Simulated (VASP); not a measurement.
# Li2YHg (P-3m1) in VASP: single point with PBE

Aim: the single point of Li2YHg with PBE.

All numbers are computed with VASP 6.6.1; they aren't measurements. Logs are shortened: lines on timing, memory, paths and dates and some standing lists are left out, and cuts for length are marked.

## Step 1: The structure

The structure is trigonal, space group P-3m1 (No. 164). Conventional cell: a = 3.375 Å, b = 3.375 Å, c = 9.808 Å, α = 90.00°, β = 90.00°, γ = 120.00°. Li (site symmetry 3m) is surrounded by 3 Hg at 2.89 Å. Y (site symmetry -3m) is surrounded by 6 Y at 3.38 Å and 6 Li at 3.39 Å. Hg (site symmetry -3m) has 6 Li at 2.89 Å as nearest neighbours.

The cell was built by a generator and needn't be a form met in nature.

## Step 2: Single point, PBE

INCAR reads:

```
SYSTEM = Li2YHg
ALGO = Fast
EDIFF = 1E-6
ENCUT = 520
GGA = PE
ISIF = 2
ISMEAR = 0
LASPH = .True.
LCHARG = .False.
LREAL = .False.
LWAVE = .False.
NBANDS = 22
NELM = 100
PREC = Accurate
SIGMA = 0.1
```

KPOINTS reads:

```
k-points
0
Gamma
  18 18 6
  0 0 0
```

POSCAR reads:

```
Li2YHg
1.0
    3.3752743225     -0.0000000028      0.0000000000
   -1.6876371588      2.9230733095      0.0000000000
    0.0000000000      0.0000000000      9.8081198324
Li Y Hg
2 1 1
Direct
    0.3333333333      0.6666666667      0.2172484109
    0.6666666667      0.3333333333      0.7827515891
    0.0000000000      0.0000000000      0.5000000000
    0.0000000000      0.0000000000      0.0000000000
```

Potentials or basis: VASP PAW PBE potentials, release 64 (Li_sv, Y_sv, Hg).

Launch:

```
$ cat potpaw_PBE.64/Li_sv/POTCAR potpaw_PBE.64/Y_sv/POTCAR potpaw_PBE.64/Hg/POTCAR > POTCAR
$ mpirun -np 1 vasp_std > vasp.out
```

OUTCAR:

```text
SYSTEM = Li2YHg
   EDIFF = 1E-6
   ENCUT = 520
   GGA = PE
   ISIF = 2
   ISMEAR = 0
   LASPH = .True.
   LREAL = .False.
   NELM = 100
   PREC = Accurate

 ion  position               nearest neighbor table
   1  0.333  0.667  0.217-   4 2.89   4 2.89   4 2.89   3 3.39   3 3.39   3 3.39
   2  0.667  0.333  0.783-   4 2.89   4 2.89   4 2.89   3 3.39   3 3.39   3 3.39
   3  0.000  0.000  0.500-   1 3.39   2 3.39   2 3.39   1 3.39   2 3.39   1 3.39
   4  0.000  0.000  0.000-   1 2.89   2 2.89   2 2.89   1 2.89   2 2.89   1 2.89

  LATTYP: Found a hexagonal cell.
 ALAT       =     3.3752743225
 C/A-ratio  =     2.9058733884

  Lattice vectors:

 A1 = (   3.3752743225,  -0.0000000028,   0.0000000000)
 A2 = (  -1.6876371588,   2.9230733095,   0.0000000000)
 A3 = (   0.0000000000,   0.0000000000,   9.8081198324)

Analysis of symmetry for initial positions (statically):
=====================================================================
 Subroutine PRICEL returns:
 Original cell was already a primitive cell.

 Routine SETGRP: Setting up the symmetry group for a
 hexagonal supercell.

 Subroutine GETGRP returns: Found 12 space group operations
 (whereof 12 operations were pure point group operations)
 out of a pool of 24 trial point group operations.

The static configuration has the point symmetry D_3d.

Analysis of symmetry for dynamics (positions and initial velocities):
=====================================================================
 Subroutine PRICEL returns:
 Original cell was already a primitive cell.

 Routine SETGRP: Setting up the symmetry group for a
 hexagonal supercell.

 Subroutine GETGRP returns: Found 12 space group operations
 (whereof 12 operations were pure point group operations)
 out of a pool of 24 trial point group operations.

The dynamic configuration has the point symmetry D_3d.

 Subroutine INISYM returns: Found 12 space group operations
 (whereof 12 operations are pure point group operations),
 and found     1 'primitive' translations

----------------------------------------------------------------------------------------

                                     Primitive cell

  volume of cell :      96.7686

  direct lattice vectors                    reciprocal lattice vectors
     3.375274323 -0.000000003  0.000000000     0.296272215  0.171052843  0.000000000
    -1.687637159  2.923073309  0.000000000     0.000000000  0.342105686  0.000000000
     0.000000000  0.000000000  9.808119832     0.000000000  0.000000000  0.101956340

  length of vectors
     3.375274323  3.375274323  9.808119832     0.342105686  0.342105686  0.101956340

  position of ions in fractional coordinates (direct lattice)
     0.333333333  0.666666667  0.217248411
     0.666666667  0.333333333  0.782751589
     0.000000000  0.000000000  0.500000000
     0.000000000  0.000000000  0.000000000

  ion indices of the primitive-cell ions
   primitive index   ion index
                 1           1
                 2           2
                 3           3
                 4           4

----------------------------------------------------------------------------------------

 KPOINTS: k-points

Automatic generation of k-mesh.
 Grid dimensions read from file:
 generate k-points for:   18   18    6

 Generating k-lattice:

  Cartesian coordinates                     Fractional coordinates (reciprocal lattice)
     0.016459568  0.009502936  0.000000000     0.055555556  0.000000000  0.000000000
     0.000000000  0.019005871  0.000000000     0.000000000  0.055555556  0.000000000
     0.000000000  0.000000000  0.016992723     0.000000000  0.000000000  0.166666667

  Length of vectors
     0.019005871  0.019005871  0.016992723

  Shift w.r.t. Gamma in fractional coordinates (k-lattice)
     0.000000000  0.000000000  0.000000000

 Subroutine IBZKPT returns following result:
 ===========================================

 Found    202 irreducible k-points:

 Following reciprocal coordinates:
            Coordinates               Weight
  0.000000  0.000000  0.000000      1.000000
  0.055556  0.000000  0.000000      6.000000
  0.111111  0.000000  0.000000      6.000000
  0.166667 -0.000000  0.000000      6.000000
  0.222222  0.000000  0.000000      6.000000
  0.277778 -0.000000  0.000000      6.000000
[... 16 lines left out ...]
  0.333333  0.111111  0.000000     12.000000
  0.388889  0.111111  0.000000     12.000000
 [... further k-points ...]
   k-points           NKPTS =    202   k-points in BZ     NKDIM =    202   number of bands    NBANDS=     22
   number of dos      NEDOS =    301   number of ions     NIONS =      4
   total plane-waves  NPLWV =  62720
   dimension x,y,z NGX =    28 NGY =   28 NGZ =   80
   dimension x,y,z NGXF=    56 NGYF=   56 NGZF=  160
   ions per type =               2   1   1
   NGX,Y,Z   is equivalent  to a cutoff of  13.79, 13.79, 13.56 a.u.
   NGXF,Y,Z  is equivalent  to a cutoff of  27.58, 27.58, 27.12 a.u.
 SYSTEM =  Li2YHg
   PREC   = accura    normal or accurate (medium, high low for compatibility)
   ISTART =      0    job   : 0-new  1-cont  2-samecut
   ICHARG =      2    charge: 1-file 2-atom 10-const
   ISPIN  =      1    spin polarized calculation?
   LNONCOLLINEAR =      F non collinear calculations
   LSORBIT =      F    spin-orbit coupling
   LASPH  =      T    aspherical Exc in radial PAW
   ENCUT  =  520.0 eV  38.22 Ry    6.18 a.u.   6.28  6.28 18.24*2*pi/ulx,y,z
   NELM   =    100;   NELMIN=  2; NELMDL= -5     # of ELM steps
   EDIFF  = 0.1E-05   stopping-criterion for ELM
   LREAL  =      F    real-space projection
   EDIFFG = 0.1E-04   stopping-criterion for IOM
   NSW    =      0    number of steps for IOM
   IBRION =     -1    ionic relax: 0-MD 1-quasi-New 2-CG
   NFREE  =      0    steps in history (QN), initial steepest desc. (CG)
   ISIF   =      2    stress and relaxation
   ISYM   =      2    0-nonsym 1-usesym 2-fastsym
   POTIM  = 0.5000    time-step for ionic-motion
   TEBEG  =    0.0;   TEEND  =   0.0 temperature during run
   PSTRESS=    0.0 pullay stress
   NELECT =      29.0000    total number of electrons
   NUPDOWN=      -1.0000    fix difference up-down
   EMIN   =  10.00;   EMAX   =-10.00  energy-range for DOS
   EFERMI =   0.00;   METHOD = LEGACY
   ISMEAR =     0;   SIGMA  =   0.10  broadening in eV -4-tet -1-fermi 0-gaus
   EFERMI_NEDOS =   21; number of points for ismear=-14 and -15
   IALGO  =     68    algorithm
   IMIX   =      4    mixing-type and parameters
     AMIX     =   0.40;   BMIX     =  1.00
     AMIX_MAG =   1.60;   BMIX_MAG =  1.00
  volume/ion in A,a.u.               =      24.19       163.26
  Fermi-wavevector in a.u.,A,eV,Ry     =   1.095543  2.070276 16.329901  1.200214
  Thomas-Fermi vector in A             =   2.231868
   LORBIT       =      0    0 simple, 1 ext, 2 COOP (PROOUT), +10 PAW based schemes
   GGA     = PE    functional components
   LHFCALC =     F    Hartree Fock is set to
   AEXX    =    0.0000 exact exchange contribution
   IVDW    =     0    specifies the selected vdW correction
   LEPSILON=     F    determine dielectric tensor
   LRPA    =     F    only Hartree local field effects (RPA)
 non-spin polarized calculation
 RMM-DIIS sequential band-by-band and
 Gauss-broadening in eV      SIGMA  =   0.10
  energy-cutoff  :      520.00
  volume of cell :       96.77
 maximum number of plane-waves:      2626
 NGX is ok and might be reduce to    28
   NGX = 13   NGY = 13   NGZ = 37

 number of electron      29.0000002 magnetization

 Free energy of the ion-electron system (eV)
  ---------------------------------------------------
  ext. energy  EPLUGINS =         0.00000000
  ---------------------------------------------------
  free energy    TOTEN  =       -10.58174379 eV

  energy without entropy =      -10.56666177  energy(sigma->0) =      -10.57420278

 E-fermi :   2.0123     XC(G=0):  -8.7655

 val. band max:        2.0059017293   @ k =   0.3889   0.0556   0.0000
 cond. band min:       2.0136660897   @ k =   0.3333   0.2778   0.0000
 fundamental gap:      0.0077643604
 Fermi energy:         2.0122524507

 k-point     1 :       0.0000    0.0000    0.0000
  band No.  band energies     occupation
      1     -44.4647      2.00000
      2     -44.4645      2.00000
      3     -40.7621      2.00000
      4     -20.7560      2.00000
      5     -20.3798      2.00000
      6     -20.3798      2.00000
[... 14 lines left out ...]
     21       7.4570      0.00000
     22      10.5841      0.00000

 k-point     2 :       0.0556    0.0000    0.0000
  band No.  band energies     occupation
      1     -44.4645      2.00000
      2     -44.4644      2.00000
      3     -40.7594      2.00000
      4     -20.7525      2.00000
      5     -20.4036      2.00000
      6     -20.3851      2.00000
[... 14 lines left out ...]
     21       7.4653      0.00000
     22      10.6797      0.00000

 k-point     3 :       0.1111    0.0000    0.0000
  band No.  band energies     occupation
      1     -44.4642      2.00000
      2     -44.4641      2.00000
      3     -40.7517      2.00000
      4     -20.7424      2.00000
      5     -20.4713      2.00000
      6     -20.4002      2.00000
[... 14 lines left out ...]
     21       7.4884      0.00000
     22      10.0742      0.00000
[... 476 lines left out ...]
 k-point    23 :       0.3333    0.1111    0.0000
  band No.  band energies     occupation
      1     -44.4611      2.00000
      2     -44.4611      2.00000
      3     -40.6797      2.00000
      4     -21.0204      2.00000
      5     -20.6479      2.00000
      6     -20.5827      2.00000
[... 14 lines left out ...]
     21       6.8989      0.00000
     22       7.1718      0.00000

 k-point    24 :       0.3889    0.1111    0.0000
  band No.  band energies     occupation
      1     -44.4608      2.00000
      2     -44.4608      2.00000
      3     -40.6723      2.00000
      4     -21.0730      2.00000
      5     -20.6382      2.00000
      6     -20.6016      2.00000
[... 14 lines left out ...]
     21       7.0950      0.00000
     22       7.2189      0.00000

 [... further k-points ...]

------------------------ aborting loop because EDIFF is reached ----------------------------------------

  FORCE on cell =-STRESS in cart. coord.  units (eV):
  Direction    XX          YY          ZZ          XY          YZ          ZX
  --------------------------------------------------------------------------------------
  -------------------------------------------------------------------------------------
  Total       -0.0013026     -0.0013026      0.0061946     -0.0000000     -0.0000000     -0.0000000
  in kB       -0.0215669     -0.0215669      0.1025619     -0.0000000     -0.0000000     -0.0000000
  external PRESSURE =       0.0198094 kB  Pullay stress =       0.0000000 kB

 VOLUME and BASIS-vectors are now :
 -----------------------------------------------------------------------------
  energy-cutoff  :      520.00
  volume of cell :       96.77
      direct lattice vectors                 reciprocal lattice vectors
     3.375274323 -0.000000003  0.000000000     0.296272215  0.171052843  0.000000000
    -1.687637159  2.923073309  0.000000000     0.000000000  0.342105686  0.000000000
     0.000000000  0.000000000  9.808119832     0.000000000  0.000000000  0.101956340

 POSITION                                       TOTAL-FORCE (eV/Angst)
 -----------------------------------------------------------------------------------
      0.00000      1.94872      2.13080        -0.000000      0.000000     -0.000098
      1.68764      0.97436      7.67732         0.000000     -0.000000      0.000098
      0.00000      0.00000      4.90406        -0.000000      0.000000      0.000000
      0.00000      0.00000      0.00000         0.000000      0.000000      0.000000
 -----------------------------------------------------------------------------------
    total drift:                               -0.000000      0.000000      0.000000

  FREE ENERGIE OF THE ION-ELECTRON SYSTEM (eV)
  ---------------------------------------------------
  free  energy   TOTEN  =       -10.5817437861 eV

  energy  without entropy=      -10.5666617659  energy(sigma->0) =      -10.57420278
```

Run time: 14 min. Hardware: 1 thread of Intel Xeon 6975P-C (Granite Rapids), shared host; peak memory 0.65 GiB.

What came out:

```
Free energy            : -10.5817 eV
Band gap on the k mesh : none (metal or under the smearing width)
```

Caveat: the cutoff is under 1.25 times the usual one of these potentials, so pressure, stress and relaxed cells hold a basis-set (Pulay) error.
